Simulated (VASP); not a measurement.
Method: LDA (Ceperley-Alder, Perdew-Zunger), VASP's LDA PAW potentials (set 64) (plane waves; VASP 6.6.1).

VASP input:

INCAR:
```
SYSTEM = Mg2Si
PREC = Accurate
ENCUT = 400
EDIFF = 1E-7
NELM = 100
ALGO = Normal
LREAL = .FALSE.
LASPH = .TRUE.
ISMEAR = 0
SIGMA = 0.05
LWAVE = .TRUE.
LCHARG = .FALSE.
LORBIT = 11
ISIF = 2
```

**KPOINTS**
```
Automatic mesh
0
Gamma
7 7 7
0 0 0
```

KPOINTS_OPT:
```
k-points along high-symmetry lines
16
Line-mode
Reciprocal
  0.000000   0.000000   0.000000 ! GAMMA
  0.500000   0.000000   0.500000 ! X

  0.500000   0.000000   0.500000 ! X
  0.625000   0.250000   0.625000 ! U

  0.375000   0.375000   0.750000 ! K
  0.000000   0.000000   0.000000 ! GAMMA

  0.000000   0.000000   0.000000 ! GAMMA
  0.500000   0.500000   0.500000 ! L

  0.500000   0.500000   0.500000 ! L
  0.500000   0.250000   0.750000 ! W

  0.500000   0.250000   0.750000 ! W
  0.500000   0.000000   0.500000 ! X
```

### POSCAR
```
Mg2Si
4.2828750
  0.0000000000   0.7071067909   0.7071067909
  0.7071067909   0.0000000000   0.7071067909
  0.7071067909   0.7071067909   0.0000000000
Mg Si
2 1
Cart
  0.3535533954   0.3535533954   0.3535533954
  1.0606601863   1.0606601863   1.0606601863
  0.7071067909   0.7071067909   0.0000000000
```

POTCAR, in this order: Mg Si (LDA.64 set). Program: vasp_std.

The resulting files:

**OUTCAR**
```
 ion  position               nearest neighbor table
   1  0.250  0.250  0.250-   3 2.62   3 2.62   3 2.62   3 2.62   2 3.03   2 3.03   2 3.03   2 3.03
                             2 3.03   2 3.03
   2  0.750  0.750  0.750-   3 2.62   3 2.62   3 2.62   3 2.62   1 3.03   1 3.03   1 3.03   1 3.03
                             1 3.03   1 3.03
   3  0.000  0.000  0.000-   1 2.62   2 2.62   2 2.62   2 2.62   2 2.62   1 2.62   1 2.62   1 2.62
  LATTYP: Found a face centered cubic cell.
 ALAT       =     6.0568999940
 Subroutine PRICEL returns:
 Original cell was already a primitive cell.
 Subroutine GETGRP returns: Found 48 space group operations
The static configuration has the point symmetry O_h .
The dynamic configuration has the point symmetry O_h .
 Subroutine INISYM returns: Found 48 space group operations
 Subroutine IBZKPT returns following result:
 Found     20 irreducible k-points:

 Following reciprocal coordinates:
            Coordinates               Weight
  0.000000  0.000000  0.000000      1.000000
  0.142857  0.000000  0.000000      8.000000
  0.285714  0.000000  0.000000      8.000000
  0.428571  0.000000  0.000000      8.000000
  0.142857  0.142857  0.000000      6.000000
  0.285714  0.142857  0.000000     24.000000
...
```

**OSZICAR**
```
       N       E                     dE             d eps       ncg     rms          rms(c)
DAV:   1     0.221580015870E+01    0.22158E+01   -0.26337E+03   320   0.607E+02
DAV:   2    -0.104537952198E+02   -0.12670E+02   -0.12213E+02   472   0.633E+01
DAV:   3    -0.106566688340E+02   -0.20287E+00   -0.20287E+00   416   0.932E+00
DAV:   4    -0.106572639597E+02   -0.59513E-03   -0.59513E-03   480   0.565E-01
DAV:   5    -0.106572647346E+02   -0.77493E-06   -0.77476E-06   464   0.184E-02    0.390E+00
DAV:   6    -0.101103491245E+02    0.54692E+00   -0.12676E+00   328   0.485E+00    0.222E+00
DAV:   7    -0.100194744849E+02    0.90875E-01   -0.42687E-01   432   0.292E+00    0.104E+00
DAV:   8    -0.100149553128E+02    0.45192E-02   -0.98725E-03   336   0.736E-01    0.197E-01
DAV:   9    -0.100148900561E+02    0.65257E-04   -0.26743E-04   472   0.934E-02    0.108E-01
DAV:  10    -0.100148961111E+02   -0.60550E-05   -0.39645E-05   416   0.355E-02    0.527E-02
DAV:  11    -0.100148952400E+02    0.87118E-06   -0.25301E-06   440   0.913E-03    0.117E-02
DAV:  12    -0.100148952083E+02    0.31675E-07   -0.28520E-07   368   0.298E-03
   1 F= -.10014895E+02 E0= -.10014802E+02  d E =-.185954E-03
       N       E                     dE             ncg
       N       E                     dE             ncg
       N       E                     dE             ncg
       N       E                     dE             ncg
       N       E                     dE             ncg
```

File OUTCAR:
```
------------------------ aborting loop because EDIFF is reached ----------------------------------------
  FORCE on cell =-STRESS in cart. coord.  units (eV):
  Direction    XX          YY          ZZ          XY          YZ          ZX
  --------------------------------------------------------------------------------------
  Total        2.3841713      2.3841713      2.3841713      0.0000000      0.0000000      0.0000000
  in kB       68.7633181     68.7633181     68.7633181      0.0000000      0.0000000      0.0000000
  external PRESSURE =      68.7633181 kB  Pullay stress =       0.0000000 kB
  volume of cell :       55.55
      direct lattice vectors                 reciprocal lattice vectors
     0.000000000  3.028449997  3.028449997    -0.165100959  0.165100959  0.165100959
     3.028449997  0.000000000  3.028449997     0.165100959 -0.165100959  0.165100959
     3.028449997  3.028449997  0.000000000     0.165100959  0.165100959 -0.165100959
  FREE ENERGIE OF THE ION-ELECTRON SYSTEM (eV)
  ---------------------------------------------------
  free  energy   TOTEN  =       -10.0148952083 eV

  energy  without entropy=      -10.0147092540  energy(sigma->0) =      -10.01480223

 total charge

# of ion       s       p       d       tot
------------------------------------------
    1        0.200   0.180   0.033   0.412
    2        0.200   0.180   0.033   0.412
    3        0.765   1.040   0.000   1.804
--------------------------------------------------
tot          1.164   1.399   0.066   2.629
```
(Selected blocks of OUTCAR.)

The compound is Mg2Si in the antifluorite structure. This cell is one point of a volume scan, at 0.91 of the reference volume.
